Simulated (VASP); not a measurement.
A convergence study with VASP on MoS$_{2}$ (space group R3m): only the self-consistency threshold EDIFF (in eV) is varied, all else stays as given below, so the limit is that of these other settings.

```xyz
3
Lattice="1.6001 0.9238 6.5145 -1.6001 0.9238 6.5145 0.0000 -1.8476 6.5145" Properties=species:S:1:pos:R:3 pbc="T T T"
Mo     0.0000     0.0000    19.5892
S      0.0000     0.0000     8.0702
S      0.0000     0.0000     4.9504
```

Computed with PBE GGA, VASP's PBE PAW potentials (set 64) (plane waves; VASP). The last row used: 300 eV cut-off, 9×9×9 Γ-centred mesh, Fermi-Dirac smearing of 0.010 eV, potentials Mo_sv S.

Gaps are read on the run's mesh, which can miss a band edge.

```csv
setting,E (eV/atom),pressure (GPa),largest force (eV/Å),gap on the mesh (eV),irreducible k-points
EDIFF = 1E-01,-7.2655,1.33,1.434,1.048,85
EDIFF = 1E-02,-7.2656,1.41,1.433,1.049,85
EDIFF = 1E-03,-7.2651,-0.97,1.443,1.053,85
EDIFF = 1E-04,-7.2651,-0.94,1.441,1.053,85
EDIFF = 1E-05,-7.2652,-0.93,1.441,1.055,85
EDIFF = 1E-06,-7.2652,-0.93,1.441,1.055,85
EDIFF = 1E-07,-7.2652,-0.93,1.441,1.055,85
EDIFF = 1E-08,-7.2652,-0.93,1.441,1.055,85
EDIFF = 1E-10,-7.2652,-0.93,1.441,1.055,85
EDIFF = 1E-12,-7.2652,-0.93,1.441,1.055,85
```

Left out are rungs that failed or repeat a setting and relaxations that didn't move; long series are thinned to 24 rows.

The structure comes from a computed database's MoS2 entry (space group no. 160); how it stands against other phases isn't given here. The cell was not relaxed at this level, and Mo sits slightly off the middle of its S–Mo–S layer, so the large forces are those of a displaced atom, not of the equilibrium structure.
